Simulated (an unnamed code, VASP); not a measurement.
# In2Se in two plane-wave programs

One calculation is typed for both programs; each brings its own data sets. How far apart do they land? The cell is generated by rule, not measured, and may not be a known phase. The cell is taken from a series of runs on this material, whose earlier steps may have relaxed, scaled, displaced or heated it; both programs get it as it stands.

Program: the unnamed code. Level of theory: plane waves, with VASP 6.6.1 beside it; PBEsol. Results are calculated unless marked as measured.

The structure was built from a prototype and need not be the compound's stable phase.

### 1. Set-up

Symmetry: P4_2/mnm, No. 136, tetragonal system. Conventional cell: a = 6.240 Å, b = 6.240 Å, c = 5.223 Å, α = 90.00°, β = 90.00°, γ = 90.00°. Nearest to Se lie 6 In at 2.82 to 3.06 Å. In has 3 Se at 2.82 to 3.06 Å nearest. Farther neighbours and most contacts between anions are not listed.

Structure file:

```cif
data_structure
_symmetry_space_group_name_H-M 'P 1'
_symmetry_Int_Tables_number 1
_cell_length_a 6.2405
_cell_length_b 6.2405
_cell_length_c 5.2229
_cell_angle_alpha 90.000
_cell_angle_beta 90.000
_cell_angle_gamma 90.000
_cell_volume 203.40
loop_
_atom_site_label
_atom_site_type_symbol
_atom_site_fract_x
_atom_site_fract_y
_atom_site_fract_z
_atom_site_occupancy
Se1 Se 0.00000 0.00000 0.50000 1
Se2 Se 0.50000 0.50000 0.00000 1
In3 In 0.18075 0.18075 0.00000 1
In4 In 0.68075 0.31925 0.50000 1
In5 In 0.31925 0.68075 0.50000 1
In6 In 0.81925 0.81925 0.00000 1
```

### 2. VASP: relaxation of cell and atoms, PBEsol

The relaxed volume is the usual yardstick between codes: in a stiff, nearly cubic crystal its relative difference is about their pressure difference at one cell divided by the bulk modulus.

Lines of VASP's logs that name or quote its potential files are left out.

The input, INCAR:

```
SYSTEM = In2Se
PREC = Accurate
ENCUT = 500
EDIFF = 1E-07
NELM = 120
ISMEAR = 1
SIGMA = 0.2
LREAL = .FALSE.
ALGO = Normal
GGA = PS
NBANDS = 39
LORBIT = 11
LWAVE = .FALSE.
LCHARG = .FALSE.
ISIF = 3
IBRION = 2
NSW = 80
EDIFFG = -0.005
LASPH = .TRUE.
GGA_COMPAT = .FALSE.
NELMIN = 4
KPAR = 2
```

The input, POSCAR:

```
In2Se
1.0
    6.2404780000      0.0000000000      0.0000000000
    0.0000000000      6.2404780000      0.0000000000
    0.0000000000      0.0000000000      5.2228640000
Se In
2 4
Direct
    0.0000000000      0.0000000000      0.5000000000
    0.5000000000      0.5000000000      0.0000000000
    0.1807510579      0.1807510579      0.0000000000
    0.6807510579      0.3192489421      0.5000000000
    0.3192489421      0.6807510579      0.5000000000
    0.8192489421      0.8192489421      0.0000000000
```

The input, KPOINTS:

```
Automatic mesh
0
Gamma
6 6 8
0 0 0
```

PAW data sets: Se and In_d (PBE family, release 64).

On the command line:

```sh
mpirun -np 2 vasp_std
```

Numbers of over 12 decimals in the logs are rounded to 6 here.

Log:

```text
[banner, memory and clock lines left out]
running    2 mpi-ranks, on    1 nodes
 distrk:  each k-point on    1 cores,    2 groups
 distr:  one band on    1 cores,    1 groups

 POSCAR found type information on POSCAR SeIn
 POSCAR found :  2 types and       6 ions
|                                                                             |
|               ----> ADVICE to this user running VASP <----                  |
|                                                                             |
|     You enforced a specific xc type in the INCAR file but a different       |
|     [... a line on the potential file left out ...]
|     I HOPE YOU KNOW WHAT YOU ARE DOING!                                     |
|                                                                             |

 LDA part: xc-table for (Slater+PW92), standard interpolation
 POSCAR, INCAR and KPOINTS ok, starting setup
 FFT: planning ... GRIDC
 FFT: planning ... GRID_SOFT
 FFT: planning ... GRID
 WAVECAR not read
 entering main loop
       N       E                     dE             d eps       ncg     rms          rms(c)
DAV:   1     0.614716411390E+03    0.61472E+03   -0.28672E+04  3900   0.181E+03
DAV:   2     0.590013058111E+02   -0.55572E+03   -0.54156E+03  3928   0.466E+02
DAV:   3    -0.152585966053E+02   -0.74260E+02   -0.71244E+02  4927   0.186E+02
DAV:   4    -0.194560406127E+02   -0.41974E+01   -0.41314E+01  4608   0.448E+01
DAV:   5    -0.196151287944E+02   -0.15909E+00   -0.15892E+00  5058   0.829E+00    0.649E+00
DAV:   6    -0.188640744630E+02    0.75105E+00   -0.13967E+00  5414   0.111E+01    0.381E+00
DAV:   7    -0.188710283952E+02   -0.69539E-02   -0.51610E-01  4773   0.331E+00    0.141E+00
DAV:   8    -0.188615991674E+02    0.94292E-02   -0.55262E-02  5572   0.173E+00    0.601E-01
DAV:   9    -0.188589510303E+02    0.26481E-02   -0.14876E-02  5325   0.893E-01    0.235E-01
DAV:  10    -0.188589271489E+02    0.23881E-04   -0.19137E-03  5400   0.432E-01    0.131E-01
DAV:  11    -0.188589751824E+02   -0.48034E-04   -0.55350E-04  5717   0.151E-01    0.284E-02
DAV:  12    -0.188589545549E+02    0.20627E-04   -0.10408E-04  5355   0.977E-02    0.165E-02
DAV:  13    -0.188589551292E+02   -0.57437E-06   -0.16973E-05  4744   0.215E-02    0.493E-03
DAV:  14    -0.188589552527E+02   -0.12344E-06   -0.16058E-06  5239   0.683E-03    0.541E-03
DAV:  15    -0.188589550857E+02    0.16701E-06   -0.13866E-07  2758   0.267E-03    0.176E-03
DAV:  16    -0.188589550395E+02    0.46227E-07   -0.15710E-07  3006   0.300E-03
   1 F= -.18858955E+02 E0= -.18861020E+02  d E =-.188590E+02
[... from here on, the cycles between the ionic steps are left out ...]
   2 F= -.18859323E+02 E0= -.18861241E+02  d E =-.367758E-03
   3 F= -.18859459E+02 E0= -.18861223E+02  d E =-.504340E-03
   4 F= -.18859460E+02 E0= -.18861214E+02  d E =-.505300E-03
   5 F= -.18859538E+02 E0= -.18861185E+02  d E =-.777741E-04
   6 F= -.18859805E+02 E0= -.18861130E+02  d E =-.344871E-03
   7 F= -.18860065E+02 E0= -.18860744E+02  d E =-.604177E-03
   8 F= -.18860068E+02 E0= -.18859546E+02  d E =-.607738E-03
   9 F= -.18860166E+02 E0= -.18860123E+02  d E =-.705915E-03
  10 F= -.18860257E+02 E0= -.18860087E+02  d E =-.910475E-04
  11 F= -.18860434E+02 E0= -.18859895E+02  d E =-.268081E-03
 curvature:  -6.43 expect dE=-0.371E-03 dE for cont linesearch -0.114E-03
 ZBRENT: increasing intervall
 opt :   5.8399  next Energy=   -18.860659 (dE=-0.493E-03)
 bond charge predicted
       N       E                     dE             d eps       ncg     rms          rms(c)
DAV:   1    -0.188635106033E+02   -0.30763E-02   -0.15172E+00  4307   0.610E+00    0.694E-01
DAV:   2    -0.188642107482E+02   -0.70014E-03   -0.80620E-02  5878   0.250E+00    0.373E-01
DAV:   3    -0.188616198495E+02    0.25909E-02   -0.28762E-03  5643   0.555E-01    0.205E-01
DAV:   4    -0.188606301663E+02    0.98968E-03   -0.12704E-03  5575   0.486E-01    0.550E-02
DAV:   5    -0.188606764802E+02   -0.46314E-04   -0.59887E-04  4418   0.211E-01    0.389E-02
DAV:   6    -0.188606806031E+02   -0.41228E-05   -0.37377E-05  5978   0.544E-02    0.139E-02
DAV:   7    -0.188606800284E+02    0.57466E-06   -0.22204E-06  5538   0.144E-02    0.364E-03
DAV:   8    -0.188606796059E+02    0.42248E-06   -0.88381E-07  4662   0.902E-03    0.246E-03
DAV:   9    -0.188606796585E+02   -0.52574E-07   -0.78710E-08  2359   0.282E-03
  12 F= -.18860680E+02 E0= -.18859473E+02  d E =-.513403E-03
 curvature: -12.68 expect dE=-0.377E-04 dE for cont linesearch -0.293E-04
 trial: gam=-0.00462 g(F)=  0.775E-06 g(S)=  0.220E-05 ort = 0.384E-04 (trialstep = 0.164E+01)
 search vector abs. value=  0.263E-05
 reached required accuracy - stopping structural energy minimisation
```

Parts of OUTCAR (step 2):

```text
ion  position               nearest neighbor table
   1  0.000  0.000  0.500-   4 2.82   5 2.82   3 3.06   6 3.06   3 3.06   6 3.06
   2  0.500  0.500  0.000-   3 2.82   6 2.82   5 3.06   4 3.06   4 3.06   5 3.06
   3  0.181  0.181  0.000-   2 2.82   1 3.06   1 3.06   6 3.19
   4  0.681  0.319  0.500-   1 2.82   2 3.06   2 3.06   5 3.19
   5  0.319  0.681  0.500-   1 2.82   2 3.06   2 3.06   4 3.19
   6  0.819  0.819  0.000-   2 2.82   1 3.06   1 3.06   3 3.19

  LATTYP: Found a simple tetragonal cell.
 ALAT       =     6.2404780000
 C/A-ratio  =     0.8369333247

 Subroutine GETGRP returns: Found 16 space group operations
 (whereof  8 operations were pure point group operations)

The static configuration has the point symmetry D_2h.
 The point group associated with its full space group is D_4h.

 Found     50 irreducible k-points:

   k-points           NKPTS =     50   k-points in BZ     NKDIM =     50   number of bands    NBANDS=     39

   dimension x,y,z NGX =    48 NGY =   48 NGZ =   40
   dimension x,y,z NGXF=    96 NGYF=   96 NGZF=   80

   ENCUT  =  500.0 eV  36.75 Ry    6.06 a.u.  11.38 11.38  9.52*2*pi/ulx,y,z

   NELECT =      64.0000    total number of electrons

 k-points in reciprocal lattice and weights: Automatic mesh
   0.00000000  0.00000000  0.00000000       0.003
   0.16666667  0.00000000  0.00000000       0.014
   0.33333333  0.00000000  0.00000000       0.014
   0.50000000  0.00000000  0.00000000       0.007
   0.16666667  0.16666667  0.00000000       0.014
   0.33333333  0.16666667  0.00000000       0.028
   0.50000000  0.16666667  0.00000000       0.014
   0.33333333  0.33333333  0.00000000       0.014
   0.50000000  0.33333333  0.00000000       0.014
[...]
0.50000000  0.33333333  0.50000000       0.014
   0.50000000  0.50000000  0.50000000       0.003

 average (electrostatic) potential at core
       1 -54.5609       2 -54.5609       3 -97.0917       4 -97.0917       5 -97.0917
       6 -97.0917

 E-fermi :   3.9314

 k-point     1 :       0.0000    0.0000    0.0000
  band No.  band energies     occupation
    ...
     27      -0.0746      2.00000
     28       1.0242      2.00000
     29       1.0242      2.00000
     30       1.0347      2.00000
     31       2.9072      2.00000
     32       4.6909     -0.00000
     33       4.7217     -0.00000
     34       4.7217     -0.00000
     35       4.9076     -0.00000
     36       6.0838     -0.00000
    ...

 k-point     2 :       0.1667    0.0000    0.0000
  band No.  band energies     occupation
    ...
     29       1.0128      2.00000
     30       1.1251      2.00000
     31       3.1560      2.00000
     32       3.9446      0.88824
     33       3.9771      0.62376
     34       5.6501     -0.00000
     35       5.6653     -0.00000
     36       6.1039     -0.00000
     37       6.1511     -0.00000
     38       6.3186     -0.00000
    ...

 k-point     3 :       0.3333    0.0000    0.0000
  band No.  band energies     occupation
    ...
     29       1.1187      2.00000
     30       1.3072      2.00000
     31       3.3243      2.00015
     32       3.4449      2.00312
     33       3.8119      1.83776
     34       5.3670     -0.00000
     35       6.1810     -0.00000
     36       6.2848     -0.00000
     37       6.2955     -0.00000
     38       7.0237     -0.00000
    ...

  Total        0.0100403      0.0100403     -0.0084611     -0.0000000      0.0000000      0.0000000
  in kB        0.0796226      0.0796226     -0.0670989     -0.0000000      0.0000000      0.0000000
  external PRESSURE =       0.0307154 kB  Pullay stress =       0.0000000 kB

  energy-cutoff  :      500.00
  volume of cell :      202.03
      direct lattice vectors                 reciprocal lattice vectors
     6.290429339  0.000000000  0.000000000     0.158971661  0.000000000  0.000000000
    -0.000000000  6.290429339  0.000000000    -0.000000000  0.158971661  0.000000000
     0.000000000  0.000000000  5.105779017     0.000000000  0.000000000  0.195856498

 POSITION                                       TOTAL-FORCE (eV/Angst)
 -----------------------------------------------------------------------------------
     -0.00000      6.29043      2.55289         0.000000     -0.000000      0.000000
      3.14521      3.14521      5.10578        -0.000000     -0.000000      0.000000
      1.15059      1.15059      0.00000         0.001417      0.001417      0.000000
      4.29580      1.99463      2.55289         0.001417     -0.001417     -0.000000
      1.99463      4.29580      2.55289        -0.001417      0.001417      0.000000
      5.13984      5.13984      5.10578        -0.001417     -0.001417     -0.000000
 -----------------------------------------------------------------------------------
    total drift:                                0.000000     -0.000000      0.000000

  FREE ENERGIE OF THE ION-ELECTRON SYSTEM (eV)
  ---------------------------------------------------
  free  energy   TOTEN  =       -18.8606796585 eV

  energy  without entropy=      -18.8570585434  energy(sigma->0) =      -18.85947262

 reached required accuracy - stopping structural energy minimisation

 total charge
# of ion       s       p       d       tot
------------------------------------------
    1        1.508   2.228   0.033   3.768
    2        1.508   2.228   0.033   3.768
    3        1.080   0.346   9.851  11.278
    4        1.080   0.346   9.851  11.278
    5        1.080   0.346   9.851  11.278
    6        1.080   0.346   9.851  11.278
--------------------------------------------------
tot          7.337   5.841  39.469  52.647

[... 3 further parts left out ...]
```

The run keeps the 16 symmetry operations of its start, so it cannot find a distortion of lower symmetry.

(Continued in part 2 of 2.)

[Lines on the potential files, build, host, timing and source positions are cut from VASP's logs without a mark.]

[Logs are printed without paths, hosts, clocks, repeated set-up lines and the standing remarks that a program may print on its own settings, such as how far it seeks lower states.]

[Hosts, paths, dates, database ids (printed as entryN), source tags and the programs' standing remarks are cut or masked in the printed files.]

[VASP runs that did not converge can be left out without a line of their own.]
